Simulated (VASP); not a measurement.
# 1 units of BaTiO3 (001), BaO faces on SrMoO3(001): relaxation and electronic structure

Aim: model 1 units of BaTiO3 (001), BaO faces on SrMoO3(001) by a slab and find how far its highest filled level lies below the vacuum.

Method: PBE, no spin polarisation; plane waves and PAW (Sr_sv, O, Mo, Ba_sv, Ti), in VASP 6.6.1.

## (1) The starting structure

The cell holds 22 atoms: 3 Sr, 13 O, 3 Mo, 2 Ba and 1 Ti. Cell: a = 4.000 Å, b = 4.000 Å, c = 33.865 Å, α = 90.0°, β = 90.0°, γ = 90.0°. Vacuum lies along c.

## (2) Relaxing the slab

All atoms relax at the fixed cell.

INCAR

```
SYSTEM = Ba2Sr3TiMo3O13
PREC = Normal
ENCUT = 400
EDIFF = 1E-05
NELM = 120
ISMEAR = -1
SIGMA = 0.1
LREAL = Auto
ALGO = Fast
GGA = PE
NBANDS = 97
LORBIT = 11
LWAVE = .FALSE.
LCHARG = .FALSE.
KPAR = 4
IBRION = 2
NSW = 40
ISIF = 2
EDIFFG = -0.03
POTIM = 0.4
MAXMIX = 40
IDIPOL = 3
LDIPOL = .TRUE.
DIPOL = 0.5 0.5 0.499
```

POSCAR

```
Ba2Sr3TiMo3O13
1.0
    4.0000000000      0.0000000000      0.0000000000
    0.0000000000      4.0000000000      0.0000000000
    0.0000000000      0.0000000000     33.8654052030
Sr O Mo Ba Ti
3 13 3 2 1
Direct
    0.0000000000      0.0000000000      0.2657579304
    0.0000000000      0.0000000000      0.3822828046
    0.0000000000      0.0000000000      0.4988076788
    0.5000000000      0.5000000000      0.2657579304
    0.0000000000      0.5000000000      0.3240203675
    0.5000000000      0.0000000000      0.3240203675
    0.5000000000      0.5000000000      0.3822828046
    0.0000000000      0.5000000000      0.4405452417
    0.5000000000      0.0000000000      0.4405452417
    0.5000000000      0.5000000000      0.4988076788
    0.0000000000      0.5000000000      0.5570701159
    0.5000000000      0.0000000000      0.5570701159
    0.5000000000      0.5000000000      0.6161274338
    0.0000000000      0.5000000000      0.6751847517
    0.5000000000      0.0000000000      0.6751847517
    0.5000000000      0.5000000000      0.7342420696
    0.5000000000      0.5000000000      0.3240203675
    0.5000000000      0.5000000000      0.4405452417
    0.5000000000      0.5000000000      0.5570701159
    0.0000000000      0.0000000000      0.6161274338
    0.0000000000      0.0000000000      0.7342420696
    0.5000000000      0.5000000000      0.6751847517
```

KPOINTS

```
Automatic mesh
0
Gamma
8 8 1
0 0 0
```

The projector-augmented-wave data sets are Sr_sv, O, Mo, Ba_sv and Ti (PBE family, release 64).

Started as:

```sh
$ mpirun -np 4 vasp_std
```

What it wrote:

```text
[banner, memory and clock lines left out]
running    4 mpi-ranks, on    1 nodes
 distrk:  each k-point on    1 cores,    4 groups
 distr:  one band on    1 cores,    1 groups

 POSCAR found type information on POSCAR SrO MoBaTi
 POSCAR found :  5 types and      22 ions
 LDA part: xc-table for (Slater+PW92), standard interpolation
 POSCAR, INCAR and KPOINTS ok, starting setup
 FFT: planning ... GRIDC
 FFT: planning ... GRID_SOFT
 FFT: planning ... GRID
 WAVECAR not read
 entering main loop
       N       E                     dE             d eps       ncg     rms          rms(c)
DAV:   1     0.124215693482E+04    0.12422E+04   -0.62939E+04  3022   0.113E+03
DAV:   2    -0.387979738870E+02   -0.12810E+04   -0.12359E+04  3688   0.324E+02
DAV:   3    -0.197465191085E+03   -0.15867E+03   -0.15648E+03  3707   0.116E+02
DAV:   4    -0.204585785961E+03   -0.71206E+01   -0.70658E+01  4092   0.248E+01
DAV:   5    -0.205100355805E+03   -0.51457E+00   -0.51373E+00  4980   0.495E+00    0.870E+01
RMM:   6    -0.200535218901E+03    0.45651E+01   -0.17730E+02  2990   0.326E+01    0.627E+01
RMM:   7    -0.136087002124E+04   -0.11603E+04   -0.46231E+02  4609   0.750E+01    0.947E+01
RMM:   8    -0.314007497090E+03    0.10469E+04   -0.14884E+02  3320   0.312E+01    0.579E+01
RMM:   9    -0.219555723546E+03    0.94452E+02   -0.73535E+01  3527   0.200E+01    0.465E+01
RMM:  10    -0.206518301147E+03    0.13037E+02   -0.50545E+01  3409   0.160E+01    0.384E+01
RMM:  11    -0.196050679660E+03    0.10468E+02   -0.32239E+01  3168   0.140E+01    0.267E+01
RMM:  12    -0.179650274001E+03    0.16400E+02   -0.11015E+01  3206   0.854E+00    0.198E+01
RMM:  13    -0.178674193993E+03    0.97608E+00   -0.33963E+00  3786   0.443E+00    0.182E+01
RMM:  14    -0.179468937872E+03   -0.79474E+00   -0.47215E-01  4098   0.141E+00    0.186E+01
RMM:  15    -0.175775125653E+03    0.36938E+01   -0.14346E+00  3673   0.247E+00    0.148E+01
RMM:  16    -0.172047386522E+03    0.37277E+01   -0.23228E+00  4010   0.316E+00    0.108E+01
RMM:  17    -0.170037340206E+03    0.20100E+01   -0.22825E+00  4038   0.331E+00    0.658E+00
RMM:  18    -0.169672364683E+03    0.36498E+00   -0.23615E+00  4008   0.302E+00    0.762E+00
RMM:  19    -0.168996821002E+03    0.67554E+00   -0.71178E-01  3870   0.174E+00    0.425E+00
RMM:  20    -0.168849496860E+03    0.14732E+00   -0.42085E-01  3674   0.139E+00    0.300E+00
RMM:  21    -0.168759744734E+03    0.89752E-01   -0.58708E-01  3946   0.185E+00    0.218E+00
RMM:  22    -0.168697826321E+03    0.61918E-01   -0.11199E-01  3576   0.759E-01    0.294E+00
RMM:  23    -0.168604982909E+03    0.92843E-01   -0.12692E-01  3641   0.804E-01    0.177E+00
RMM:  24    -0.168568557251E+03    0.36426E-01   -0.76538E-02  3690   0.588E-01    0.171E+00
RMM:  25    -0.168538769346E+03    0.29788E-01   -0.85420E-02  3810   0.517E-01    0.134E+00
RMM:  26    -0.168531077566E+03    0.76918E-02   -0.60916E-02  3828   0.467E-01    0.115E+00
RMM:  27    -0.168499048470E+03    0.32029E-01   -0.27160E-02  3513   0.378E-01    0.541E-01
RMM:  28    -0.168491545084E+03    0.75034E-02   -0.18475E-02  3628   0.311E-01    0.508E-01
RMM:  29    -0.168495085041E+03   -0.35400E-02   -0.29452E-02  3823   0.353E-01    0.473E-01
RMM:  30    -0.168491855728E+03    0.32293E-02   -0.96823E-03  3590   0.220E-01    0.360E-01
RMM:  31    -0.168490310481E+03    0.15452E-02   -0.27340E-03  3637   0.126E-01    0.359E-01
RMM:  32    -0.168489718312E+03    0.59217E-03   -0.16320E-03  3711   0.832E-02    0.334E-01
RMM:  33    -0.168487352691E+03    0.23656E-02   -0.38107E-03  3737   0.120E-01    0.104E-01
RMM:  34    -0.168487729313E+03   -0.37662E-03   -0.10587E-03  3593   0.584E-02    0.757E-02
RMM:  35    -0.168488151533E+03   -0.42222E-03   -0.74601E-04  3453   0.475E-02    0.557E-02
RMM:  36    -0.168488122461E+03    0.29072E-04   -0.32795E-04  2959   0.275E-02    0.397E-02
RMM:  37    -0.168488171066E+03   -0.48605E-04   -0.19479E-04  2653   0.202E-02    0.385E-02
RMM:  38    -0.168488217048E+03   -0.45982E-04   -0.33891E-04  3467   0.340E-02    0.419E-02
RMM:  39    -0.168488271964E+03   -0.54916E-04   -0.12544E-04  2408   0.181E-02    0.348E-02
RMM:  40    -0.168488299932E+03   -0.27969E-04   -0.73888E-05  2170   0.142E-02    0.154E-02
RMM:  41    -0.168488326858E+03   -0.26925E-04   -0.68798E-05  2149   0.131E-02    0.162E-02
RMM:  42    -0.168488337648E+03   -0.10790E-04   -0.51540E-05  2121   0.136E-02    0.887E-03
RMM:  43    -0.168488353890E+03   -0.16243E-04   -0.33898E-05  1856   0.927E-03    0.764E-03
RMM:  44    -0.168488358796E+03   -0.49054E-05   -0.20623E-05  1688   0.691E-03
   1 F= -.16848836E+03 E0= -.16839234E+03  d E =-.168488E+03
 curvature:   0.00 expect dE= 0.000E+00 dE for cont linesearch  0.000E+00
 trial: gam= 0.00000 g(F)=  0.241E+00 g(S)=  0.000E+00 ort = 0.000E+00 (trialstep = 0.100E+01)
 search vector abs. value=  0.241E+00
 bond charge predicted
       N       E                     dE             d eps       ncg     rms          rms(c)
DAV:   1    -0.168607238966E+03   -0.11889E+00   -0.30399E+01  3252   0.163E+01    0.183E+00
RMM:   2    -0.169170124112E+03   -0.56289E+00   -0.13238E+00  2933   0.313E+00    0.409E+00
RMM:   3    -0.169114170791E+03    0.55953E-01   -0.84083E-01  2951   0.213E+00    0.208E+00
RMM:   4    -0.168852162082E+03    0.26201E+00   -0.12707E-01  3139   0.101E+00    0.216E+00
RMM:   5    -0.168723404347E+03    0.12876E+00   -0.96713E-02  3096   0.688E-01    0.882E-01
RMM:   6    -0.168693600855E+03    0.29803E-01   -0.28192E-02  3650   0.374E-01    0.573E-01
RMM:   7    -0.168679603241E+03    0.13998E-01   -0.11833E-02  3799   0.214E-01    0.471E-01
RMM:   8    -0.168659278461E+03    0.20325E-01   -0.21831E-02  3799   0.254E-01    0.373E-01
RMM:   9    -0.168654169948E+03    0.51085E-02   -0.58948E-03  3964   0.142E-01    0.275E-01
RMM:  10    -0.168653120663E+03    0.10493E-02   -0.19510E-03  4039   0.771E-02    0.231E-01
RMM:  11    -0.168651122288E+03    0.19984E-02   -0.14727E-03  3875   0.721E-02    0.163E-01
RMM:  12    -0.168650211648E+03    0.91064E-03   -0.92353E-04  3775   0.527E-02    0.102E-01
RMM:  13    -0.168649563178E+03    0.64847E-03   -0.98142E-04  3834   0.498E-02    0.302E-02
RMM:  14    -0.168649609080E+03   -0.45901E-04   -0.54279E-04  3619   0.363E-02    0.321E-02
RMM:  15    -0.168649659873E+03   -0.50793E-04   -0.29251E-04  2857   0.238E-02    0.236E-02
RMM:  16    -0.168649680596E+03   -0.20723E-04   -0.14839E-04  2609   0.194E-02    0.214E-02
RMM:  17    -0.168649706858E+03   -0.26263E-04   -0.13248E-04  2304   0.157E-02    0.103E-02
RMM:  18    -0.168649717608E+03   -0.10750E-04   -0.74213E-05  2185   0.134E-02    0.813E-03
RMM:  19    -0.168649724898E+03   -0.72903E-05   -0.64586E-05  1942   0.110E-02
   2 F= -.16864972E+03 E0= -.16855281E+03  d E =-.161366E+00
[... from here on, the cycles between the ionic steps are left out ...]
   3 F= -.16867248E+03 E0= -.16857482E+03  d E =-.184117E+00
[...]
WARNING in EDDRMM: call to ZHEGV failed, returncode =   6  3     53
[...]
WARNING in EDDRMM: call to ZHEGV failed, returncode =   6  3     57
   4 F= -.16874386E+03 E0= -.16864947E+03  d E =-.713857E-01
[...]
WARNING in EDDRMM: call to ZHEGV failed, returncode =   6  3     50
   5 F= -.16874602E+03 E0= -.16865208E+03  d E =-.735429E-01
   6 F= -.16877300E+03 E0= -.16867998E+03  d E =-.269772E-01
   7 F= -.16877302E+03 E0= -.16868000E+03  d E =-.270044E-01
[...]
WARNING in EDDRMM: call to ZHEGV failed, returncode =   6  3     70
   8 F= -.16879242E+03 E0= -.16869834E+03  d E =-.193963E-01
[...]
WARNING in EDDRMM: call to ZHEGV failed, returncode =   6  3     41
   9 F= -.16879788E+03 E0= -.16870269E+03  d E =-.248587E-01
  10 F= -.16880781E+03 E0= -.16871196E+03  d E =-.992787E-02
  11 F= -.16880783E+03 E0= -.16871206E+03  d E =-.995236E-02
[...]
WARNING in EDDRMM: call to ZHEGV failed, returncode =   6  3     73
  12 F= -.16881807E+03 E0= -.16872187E+03  d E =-.102356E-01
[...]
WARNING in EDDRMM: call to ZHEGV failed, returncode =   6  3     76
[...]
WARNING in EDDRMM: call to ZHEGV failed, returncode =   8  4     66
WARNING in EDDRMM: call to ZHEGV failed, returncode =   8  4     49
[...]
WARNING in EDDRMM: call to ZHEGV failed, returncode =   6  3     35
[...]
WARNING in EDDRMM: call to ZHEGV failed, returncode =   6  3     72
WARNING in EDDRMM: call to ZHEGV failed, returncode =   6  3     72
  13 F= -.16882304E+03 E0= -.16872616E+03  d E =-.152090E-01
[...]
WARNING in EDDRMM: call to ZHEGV failed, returncode =   6  3     54
  14 F= -.16883044E+03 E0= -.16873397E+03  d E =-.739363E-02
  15 F= -.16883141E+03 E0= -.16873513E+03  d E =-.836348E-02
  16 F= -.16883532E+03 E0= -.16873865E+03  d E =-.390862E-02
  17 F= -.16883715E+03 E0= -.16873975E+03  d E =-.573919E-02
  18 F= -.16883991E+03 E0= -.16874231E+03  d E =-.276836E-02
  19 F= -.16884108E+03 E0= -.16874316E+03  d E =-.393641E-02
  20 F= -.16884305E+03 E0= -.16874530E+03  d E =-.196429E-02
[...]
WARNING in EDDRMM: call to ZHEGV failed, returncode =   8  4     42
  21 F= -.16884340E+03 E0= -.16874573E+03  d E =-.232112E-02
  22 F= -.16884430E+03 E0= -.16874607E+03  d E =-.894032E-03
  23 F= -.16884446E+03 E0= -.16874584E+03  d E =-.105349E-02
  24 F= -.16884470E+03 E0= -.16874572E+03  d E =-.245152E-03
  25 F= -.16884471E+03 E0= -.16874567E+03  d E =-.251382E-03
  26 F= -.16884472E+03 E0= -.16874570E+03  d E =-.264047E-03
  27 F= -.16884480E+03 E0= -.16874603E+03  d E =-.795606E-04
  28 F= -.16884481E+03 E0= -.16874596E+03  d E =-.881368E-04
  29 F= -.16884484E+03 E0= -.16874608E+03  d E =-.120199E-03
  30 F= -.16884489E+03 E0= -.16874647E+03  d E =-.453133E-04
  31 F= -.16884491E+03 E0= -.16874638E+03  d E =-.691858E-04
  32 F= -.16884481E+03 E0= -.16874625E+03  d E =0.999813E-04
  33 F= -.16884500E+03 E0= -.16874642E+03  d E =-.918200E-04
  34 F= -.16884500E+03 E0= -.16874639E+03  d E =-.910721E-04
  35 F= -.16884498E+03 E0= -.16874620E+03  d E =0.223254E-04
 trial-energy change:    0.000022  1 .order   -0.000045   -0.000119    0.000029
 step:   0.5770(harm=  0.5770)  dis= 0.00117  next Energy=  -168.845049 (dE=-0.478E-04)
 bond charge predicted
       N       E                     dE             d eps       ncg     rms          rms(c)
DAV:   1    -0.168844974586E+03    0.54608E-05   -0.97477E-04  3204   0.961E-02    0.453E-02
RMM:   2    -0.168844994037E+03   -0.19451E-04   -0.18856E-05  1758   0.139E-02    0.409E-02
RMM:   3    -0.168844997139E+03   -0.31013E-05   -0.19498E-06  1521   0.450E-03
  36 F= -.16884500E+03 E0= -.16874626E+03  d E =0.455182E-05
 curvature:  -0.75 expect dE=-0.633E-04 dE for cont linesearch -0.272E-07
 trial: gam= 0.37037 g(F)=  0.850E-04 g(S)=  0.000E+00 ort = 0.395E-05 (trialstep = 0.689E+00)
 search vector abs. value=  0.147E-03
 reached required accuracy - stopping structural energy minimisation
```

It took 29 min on 4 MPI ranks of AMD EPYC 7R43, shared host; peak memory 2.2 GiB.

Lines that name or quote the potential files are left out of all logs, and their timing lines are given in words.

[end of part 1 of 5]

[Lines on the potential files, build, host, timing and source positions are cut from VASP's logs without a mark.]

[Logs are printed without paths, hosts, clocks, repeated set-up lines and the standing remarks that a program may print on its own settings, such as how far it seeks lower states.]

[Hosts, paths, dates, database ids (printed as entryN), source tags and the programs' standing remarks are cut or masked in the printed files.]

[In band tables of VASP the shares of atoms and orbitals are scaled to a sum of 1 inside the atoms' spheres.]

[Runs that stopped without an error message from VASP are left out.]
